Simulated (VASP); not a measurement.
# A VASP study of MnAlGe (PBEsol): structure first, properties next, part 3 of 10

Aim: relax MnAlGe, then compute properties on the relaxed cell. The start is a cell from a database of measured crystal structures.

VASP 6.6.1, plane waves and PAW; the level of theory is named at each step.

So far, moment of the cell, from the last line of the log (μB): step 2 (magnetic order: ferromagnetic) 3.45.

## Step 5: Magnetic order: antiferromagnetic, q = (1/2, 1/2, 1/2)

Level of this step: PBEsol, spin-polarised from an antiferromagnetic start; plane waves and PAW (Mn_pv, Al, Ge_d) (VASP).

Next, a pattern with opposite moments, which needs a doubled cell; q is given in the reciprocal vectors of the primitive cell.

INCAR reads:

```
SYSTEM = MnAlGe
PREC = Accurate
ENCUT = 410
EDIFF = 1E-06
NELM = 100
ISMEAR = 1
SIGMA = 0.2
LREAL = .FALSE.
ALGO = Normal
GGA = PS
NBANDS = 80
ISPIN = 2
MAGMOM = 4 -4 4 -4 0 0 0 0 0 0 0 0
LASPH = .TRUE.
LMAXMIX = 4
LORBIT = 11
LWAVE = .FALSE.
LCHARG = .FALSE.
KPAR = 8
ISIF = 2
```

POSCAR reads:

```
MnAlGe
1.0
    7.8280000000      0.0000000000      0.0000000000
    3.9140000000      3.9140000000      0.0000000000
    3.9140000000      0.0000000000      5.9330000000
Mn Al Ge
4 4 4
Direct
    0.0000000000      0.0000000000      0.0000000000
    0.5000000000      0.0000000000      0.0000000000
    0.0000000000      0.5000000000      0.0000000000
    0.5000000000      0.5000000000      0.0000000000
    0.8865000000      0.0000000000      0.7270000000
    0.3865000000      0.0000000000      0.7270000000
    0.6135000000      0.5000000000      0.2730000000
    0.1135000000      0.5000000000      0.2730000000
    0.1100000000      0.0000000000      0.2800000000
    0.6100000000      0.0000000000      0.2800000000
    0.3900000000      0.5000000000      0.7200000000
    0.8900000000      0.5000000000      0.7200000000
```

KPOINTS reads:

```
Automatic mesh
0
Gamma
6 6 6
0 0 0
```

The projector-augmented-wave data sets are Mn_pv, Al and Ge_d (PBE family, release 64).

Launch:

```console
> mpirun -np 8 vasp_std
```

Output:

```text
[... set-up lines as in an earlier step ...]
 entering main loop
       N       E                     dE             d eps       ncg     rms          rms(c)
DAV:   1     0.144558896543E+04    0.14456E+04   -0.48775E+04 19696   0.293E+03
DAV:   2     0.193333795477E+03   -0.12523E+04   -0.11869E+04 14720   0.922E+02
DAV:   3    -0.603334522568E+02   -0.25367E+03   -0.24265E+03 14968   0.238E+02
DAV:   4    -0.807079050871E+02   -0.20374E+02   -0.20022E+02 17544   0.724E+01
DAV:   5    -0.813667699300E+02   -0.65886E+00   -0.65738E+00 17000   0.149E+01    0.344E+01
DAV:   6    -0.894869782764E+02   -0.81202E+01   -0.83252E+01 16832   0.506E+01    0.400E+01
DAV:   7    -0.769249741091E+02    0.12562E+02   -0.81085E+01 16432   0.456E+01    0.897E+00
DAV:   8    -0.769138253497E+02    0.11149E-01   -0.53515E+00 16280   0.909E+00    0.372E+00
DAV:   9    -0.768542485751E+02    0.59577E-01   -0.32893E-01 17672   0.229E+00    0.176E+00
DAV:  10    -0.768372275448E+02    0.17021E-01   -0.78954E-02 16864   0.140E+00    0.843E-01
DAV:  11    -0.768390903935E+02   -0.18628E-02   -0.19138E-02 16512   0.701E-01    0.391E-01
DAV:  12    -0.768393260071E+02   -0.23561E-03   -0.39726E-03 18104   0.265E-01    0.190E-01
DAV:  13    -0.768394166892E+02   -0.90682E-04   -0.75687E-04 19112   0.128E-01    0.774E-02
DAV:  14    -0.768394091651E+02    0.75241E-05   -0.19771E-04 16168   0.730E-02    0.378E-02
DAV:  15    -0.768394085572E+02    0.60788E-06   -0.18291E-05 15832   0.223E-02    0.109E-02
DAV:  16    -0.768394091417E+02   -0.58454E-06   -0.27410E-06 13256   0.821E-03
   1 F= -.76839409E+02 E0= -.76828551E+02  d E =-.325735E-01  mag=     0.0000
```

Run time: 3.2 min. Hardware: 8 MPI ranks of Intel Xeon Platinum 8488C (Sapphire Rapids), shared host; peak memory 6.8 GiB; 26 min of CPU time.

Parts of OUTCAR (step 5):

```text
   k-points           NKPTS =     46   k-points in BZ     NKDIM =     46   number of bands    NBANDS=     80

   ENCUT  =  410.0 eV  30.13 Ry    5.49 a.u.  12.92  9.14 11.73*2*pi/ulx,y,z

   NELECT =     120.0000    total number of electrons

 E-fermi :   7.8795

 spin component 1
 k-point     1 :       0.0000    0.0000    0.0000
  band No.  band energies     occupation
    ...
     56       6.9395      1.00000
     57       7.0983      1.00000
     58       7.1043      1.00000
     59       7.5463      1.02005
     60       7.7789      0.87180
     61       8.0198      0.03958
     62       8.7135     -0.00000
     63       8.8140     -0.00000
     64       8.9627     -0.00000
     65       9.0892     -0.00000
    ...

 k-point     2 :       0.1667    0.0000   -0.0000
  band No.  band energies     occupation
    ...
     56       7.0519      1.00000
     57       7.1232      1.00000
     58       7.4110      1.00227
     59       7.4748      1.00740
     60       7.7227      0.98585
     61       7.9230      0.32085
     62       8.6966     -0.00000
     63       8.8534     -0.00000
     64       9.0356     -0.00000
     65       9.1660     -0.00000
    ...

  Total       -5.0238339     -5.0238339    -10.3260763     -3.1292008      0.0000000      0.0000000
  in kB      -44.2792106    -44.2792106    -91.0122659    -27.5802390      0.0000000      0.0000000
  external PRESSURE =     -59.8568957 kB  Pullay stress =       0.0000000 kB

 POSITION                                       TOTAL-FORCE (eV/Angst)
 -----------------------------------------------------------------------------------
      0.00000      0.00000      0.00000        -0.000000      0.000000     -0.000000
      3.91400      0.00000      0.00000        -0.000000      0.000000     -0.000000
      1.95700      1.95700      0.00000         0.000000      0.000000     -0.000000
      5.87100      1.95700      0.00000        -0.000000      0.000000     -0.000000
      9.78500      0.00000      4.31329         0.000000     -0.000000     -0.563938
      5.87100      0.00000      4.31329         0.000000     -0.000000     -0.563938
      7.82800      1.95700      1.61971        -0.000000     -0.000000      0.563938
      3.91400      1.95700      1.61971        -0.000000     -0.000000      0.563938
      1.95700      0.00000      1.66124         0.000000      0.000000     -0.333922
      5.87100      0.00000      1.66124         0.000000      0.000000     -0.333922
      7.82800      1.95700      4.27176        -0.000000      0.000000      0.333922
     11.74200      1.95700      4.27176        -0.000000      0.000000      0.333922
 -----------------------------------------------------------------------------------
    total drift:                               -0.000000     -0.000000     -0.000000

  FREE ENERGIE OF THE ION-ELECTRON SYSTEM (eV)
  ---------------------------------------------------
  free  energy   TOTEN  =       -76.8394091417 eV

  energy  without entropy=      -76.8068356270  energy(sigma->0) =      -76.82855130

 magnetization (x)
# of ion       s       p       d       tot
------------------------------------------
    1        0.009   0.010   1.701   1.721
    2       -0.009  -0.010  -1.701  -1.721
    3        0.009   0.010   1.701   1.721
    4       -0.009  -0.010  -1.701  -1.721
    5        0.000   0.000   0.000   0.000
    6        0.000   0.000   0.000   0.000
    7        0.000   0.000   0.000   0.000
    8        0.000   0.000   0.000   0.000
    9        0.000   0.000   0.000   0.000
   10        0.000   0.000   0.000   0.000
   11        0.000   0.000   0.000   0.000
   12        0.000   0.000   0.000   0.000
--------------------------------------------------
tot          0.000   0.000  -0.000  -0.000

[... 2 parts as in an earlier step ...]

[... 13 further parts left out ...]
```

At this level the cell is under a tension of 6.0 GPa, so at these settings it is away from equilibrium.

This step gave:

```
SCF cycles              : 16
irreducible k-points    : 46
symmetry operations     : 8
free energy (TOTEN)     : -76.8394 eV
energy at zero smearing : -76.8286 eV
Fermi energy            : 7.880 eV
pressure                : -5.986 GPa
```

Spin moment in the PAW sphere by atom:

| atom | spin moment in the PAW sphere (μB) |
| --- | --- |
| Mn1 | 1.72 |
| Mn2 | -1.72 |
| Mn3 | 1.72 |
| Mn4 | -1.72 |
| Al5 | 0.00 |
| Al6 | 0.00 |
| Al7 | 0.00 |
| Al8 | 0.00 |
| Ge9 | 0.00 |
| Ge10 | 0.00 |
| Ge11 | 0.00 |
| Ge12 | 0.00 |

Force by atom:

| atom | x (eV/Å) | y (eV/Å) | z (eV/Å) | size |
| --- | --- | --- | --- | --- |
| Mn1 | 0.000 | 0.000 | 0.000 | 0.000 |
| Mn2 | 0.000 | 0.000 | 0.000 | 0.000 |
| Mn3 | 0.000 | 0.000 | 0.000 | 0.000 |
| Mn4 | 0.000 | 0.000 | 0.000 | 0.000 |
| Al5 | 0.000 | 0.000 | -0.564 | 0.564 |
| Al6 | 0.000 | 0.000 | -0.564 | 0.564 |
| Al7 | 0.000 | 0.000 | 0.564 | 0.564 |
| Al8 | 0.000 | 0.000 | 0.564 | 0.564 |
| Ge9 | 0.000 | 0.000 | -0.334 | 0.334 |
| Ge10 | 0.000 | 0.000 | -0.334 | 0.334 |
| Ge11 | 0.000 | 0.000 | 0.334 | 0.334 |
| Ge12 | 0.000 | 0.000 | 0.334 | 0.334 |

The energy lies +39.9 meV an atom from the first pattern. The run ends antiferromagnetic with a largest moment of 1.72 μB, and the mesh shows no gap.

## Step 6: Magnetic order: antiferromagnetic, q = (1/2, 1/2, 0)

Next, a pattern with opposite moments, which needs a doubled cell; q is given in the reciprocal vectors of the primitive cell.

INCAR is that of step 5.

POSCAR reads:

```
MnAlGe
1.0
    7.8280000000      0.0000000000      0.0000000000
    3.9140000000      3.9140000000      0.0000000000
    0.0000000000      0.0000000000      5.9330000000
Mn Al Ge
4 4 4
Direct
    0.0000000000      0.0000000000      0.0000000000
    0.5000000000      0.0000000000      0.0000000000
    0.0000000000      0.5000000000      0.0000000000
    0.5000000000      0.5000000000      0.0000000000
    0.2500000000      0.0000000000      0.7270000000
    0.7500000000      0.0000000000      0.7270000000
    0.7500000000      0.5000000000      0.2730000000
    0.2500000000      0.5000000000      0.2730000000
    0.2500000000      0.0000000000      0.2800000000
    0.7500000000      0.0000000000      0.2800000000
    0.7500000000      0.5000000000      0.7200000000
    0.2500000000      0.5000000000      0.7200000000
```

KPOINTS reads:

```
Automatic mesh
0
Gamma
6 6 4
0 0 0
```

Launch:

```console
> mpirun -np 8 vasp_std
```

Output:

```text
[... set-up lines as in an earlier step ...]
 entering main loop
       N       E                     dE             d eps       ncg     rms          rms(c)
DAV:   1     0.144167793080E+04    0.14417E+04   -0.48774E+04 20640   0.293E+03
DAV:   2     0.193435463231E+03   -0.12482E+04   -0.11832E+04 15360   0.920E+02
DAV:   3    -0.602569490895E+02   -0.25369E+03   -0.24262E+03 15696   0.238E+02
DAV:   4    -0.807282765699E+02   -0.20471E+02   -0.20120E+02 18416   0.725E+01
DAV:   5    -0.813849286032E+02   -0.65665E+00   -0.65529E+00 17736   0.149E+01    0.342E+01
DAV:   6    -0.896447849660E+02   -0.82599E+01   -0.85501E+01 17704   0.506E+01    0.401E+01
DAV:   7    -0.768774089313E+02    0.12767E+02   -0.80044E+01 17128   0.454E+01    0.880E+00
DAV:   8    -0.768893519336E+02   -0.11943E-01   -0.53347E+00 16840   0.897E+00    0.368E+00
DAV:   9    -0.768359685476E+02    0.53383E-01   -0.33038E-01 18328   0.231E+00    0.166E+00
DAV:  10    -0.768189023677E+02    0.17066E-01   -0.73266E-02 17736   0.131E+00    0.786E-01
DAV:  11    -0.768194016470E+02   -0.49928E-03   -0.17001E-02 17024   0.664E-01    0.333E-01
DAV:  12    -0.768195143514E+02   -0.11270E-03   -0.29750E-03 19072   0.232E-01    0.159E-01
DAV:  13    -0.768196016002E+02   -0.87249E-04   -0.50026E-04 18624   0.106E-01    0.701E-02
DAV:  14    -0.768196014174E+02    0.18275E-06   -0.15060E-04 16776   0.606E-02    0.351E-02
DAV:  15    -0.768196014079E+02    0.95315E-08   -0.15496E-05 15800   0.198E-02    0.102E-02
DAV:  16    -0.768196021444E+02   -0.73652E-06   -0.19977E-06 12104   0.747E-03
   1 F= -.76819602E+02 E0= -.76811109E+02  d E =-.254808E-01  mag=     0.0000
```

The job ended after 2.8 min (8 MPI ranks; peak memory 6.4 GiB; 22 min of CPU time).

OUTCAR, selected parts (step 6):

```text
   k-points           NKPTS =     48   k-points in BZ     NKDIM =     48   number of bands    NBANDS=     80

   ENCUT  =  410.0 eV  30.13 Ry    5.49 a.u.  12.92  9.14  9.80*2*pi/ulx,y,z

   NELECT =     120.0000    total number of electrons

 E-fermi :   7.8963

 spin component 1
 k-point     1 :       0.0000    0.0000    0.0000
  band No.  band energies     occupation
    ...
     56       6.9368      1.00000
     57       6.9377      1.00000
     58       6.9796      1.00000
     59       7.5404      1.01525
     60       7.5529      1.01782
     61       8.0083      0.09858
     62       8.6950     -0.00000
     63       8.7492     -0.00000
     64       8.7944     -0.00000
     65       8.9409     -0.00000
    ...

 k-point     2 :       0.1667    0.0000    0.0000
  band No.  band energies     occupation
    ...
     56       6.9947      1.00000
     57       7.1461      1.00000
     58       7.3118      1.00014
     59       7.5445      1.01607
     60       7.6798      1.03169
     61       8.0347      0.04284
     62       8.6647     -0.00000
     63       8.7266     -0.00000
     64       8.8051     -0.00000
     65       8.9585     -0.00000
    ...

  Total       -4.7772216     -4.7772216    -11.6161912     -3.2616726      0.0000000      0.0000000
  in kB      -42.1056123    -42.1056123   -102.3831174    -28.7478230      0.0000000      0.0000000
  external PRESSURE =     -62.1981140 kB  Pullay stress =       0.0000000 kB

 POSITION                                       TOTAL-FORCE (eV/Angst)
 -----------------------------------------------------------------------------------
      0.00000      0.00000      0.00000         0.000000      0.000000     -0.000000
      3.91400      0.00000      0.00000        -0.000000      0.000000     -0.000000
      1.95700      1.95700      0.00000        -0.000000      0.000000     -0.000000
      5.87100      1.95700      0.00000        -0.000000      0.000000     -0.000000
      1.95700      0.00000      4.31329         0.000000     -0.000000     -0.492634
      5.87100      0.00000      4.31329        -0.000000     -0.000000     -0.492634
      7.82800      1.95700      1.61971        -0.000000      0.000000      0.492634
      3.91400      1.95700      1.61971        -0.000000      0.000000      0.492634
      1.95700      0.00000      1.66124        -0.000000      0.000000     -0.399644
      5.87100      0.00000      1.66124        -0.000000      0.000000     -0.399644
      7.82800      1.95700      4.27176         0.000000     -0.000000      0.399644
      3.91400      1.95700      4.27176         0.000000     -0.000000      0.399644
 -----------------------------------------------------------------------------------
    total drift:                                0.000000     -0.000000      0.000000

  FREE ENERGIE OF THE ION-ELECTRON SYSTEM (eV)
  ---------------------------------------------------
  free  energy   TOTEN  =       -76.8196021444 eV

  energy  without entropy=      -76.7941213943  energy(sigma->0) =      -76.81110856

 magnetization (x)
# of ion       s       p       d       tot
------------------------------------------
    1        0.008   0.013   1.634   1.655
    2       -0.008  -0.013  -1.634  -1.655
    3        0.008   0.013   1.634   1.655
    4       -0.008  -0.013  -1.634  -1.655
    5        0.000   0.000   0.000   0.000
    6        0.000   0.000   0.000   0.000
    7        0.000   0.000   0.000   0.000
    8        0.000   0.000   0.000   0.000
    9        0.000   0.000   0.000   0.000
   10        0.000   0.000   0.000   0.000
   11        0.000   0.000   0.000   0.000
   12        0.000   0.000   0.000   0.000
--------------------------------------------------
tot          0.000   0.000   0.000   0.000

[... 2 parts as in an earlier step ...]

[... 13 further parts left out ...]
```

This step gave:

* irreducible k-points: 48
* free energy (TOTEN): -76.8196 eV
* energy at zero smearing: -76.8111 eV
* Fermi energy: 7.896 eV
* pressure: -6.220 GPa

Spin moment in the PAW sphere by atom:

| atom | spin moment in the PAW sphere (μB) |
| --- | --- |
| Mn1 | 1.66 |
| Mn2 | -1.66 |
| Mn3 | 1.66 |
| Mn4 | -1.66 |
| Al5 | 0.00 |
| Al6 | 0.00 |
| Al7 | 0.00 |
| Al8 | 0.00 |
| Ge9 | 0.00 |
| Ge10 | 0.00 |
| Ge11 | 0.00 |
| Ge12 | 0.00 |

Force by atom:

| atom | x (eV/Å) | y (eV/Å) | z (eV/Å) | size |
| --- | --- | --- | --- | --- |
| Mn1 | 0.000 | 0.000 | 0.000 | 0.000 |
| Mn2 | 0.000 | 0.000 | 0.000 | 0.000 |
| Mn3 | 0.000 | 0.000 | 0.000 | 0.000 |
| Mn4 | 0.000 | 0.000 | 0.000 | 0.000 |
| Al5 | 0.000 | 0.000 | -0.493 | 0.493 |
| Al6 | 0.000 | 0.000 | -0.493 | 0.493 |
| Al7 | 0.000 | 0.000 | 0.493 | 0.493 |
| Al8 | 0.000 | 0.000 | 0.493 | 0.493 |
| Ge9 | 0.000 | 0.000 | -0.400 | 0.400 |
| Ge10 | 0.000 | 0.000 | -0.400 | 0.400 |
| Ge11 | 0.000 | 0.000 | 0.400 | 0.400 |
| Ge12 | 0.000 | 0.000 | 0.400 | 0.400 |

The energy lies +41.4 meV an atom from the first pattern. The run ends antiferromagnetic with a largest moment of 1.66 μB, and the mesh shows no gap.

## Step 7: The orders side by side

This step: collinear orders at PBEsol; plane waves and PAW (VASP 6.6.1).

This step runs nothing: it gathers the runs above.

Patterns, by row:

| start | atoms | energy less that of the first (meV/atom) | largest site moment (μB) | end state |
| --- | --- | --- | --- | --- |
| ferromagnetic | 6 | 0 | 1.78 | ferromagnetic |
| antiferromagnetic within the cell | 6 | 55 | 2.15 | antiferromagnetic |
| antiferromagnetic, q = (0, 0, 1/2) | 12 | 2.8 | 1.77 | antiferromagnetic |
| antiferromagnetic, q = (1/2, 1/2, 1/2) | 12 | 39.9 | 1.72 | antiferromagnetic |
| antiferromagnetic, q = (1/2, 1/2, 0) | 12 | 41.4 | 1.66 | antiferromagnetic |

The session goes on in the lowest magnetic state found: ferromagnetic. The next one lies 2.8 meV an atom higher. Differences this small don't decide the order on unrelaxed cells.

[end of part 3 of 10]

[Lines on the potential files, build, host, timing and source positions are cut from VASP's logs without a mark.]

[Logs are printed without paths, hosts, clocks, repeated set-up lines and the standing remarks that a program may print on its own settings, such as how far it seeks lower states.]

[Hosts, paths, dates, database ids (printed as entryN), source tags and the programs' standing remarks are cut or masked in the printed files.]

[A measured line is paired with the nearest computed mode of its activity, which favours agreement.]

[In band tables of VASP the shares of atoms and orbitals are scaled to a sum of 1 inside the atoms' spheres.]
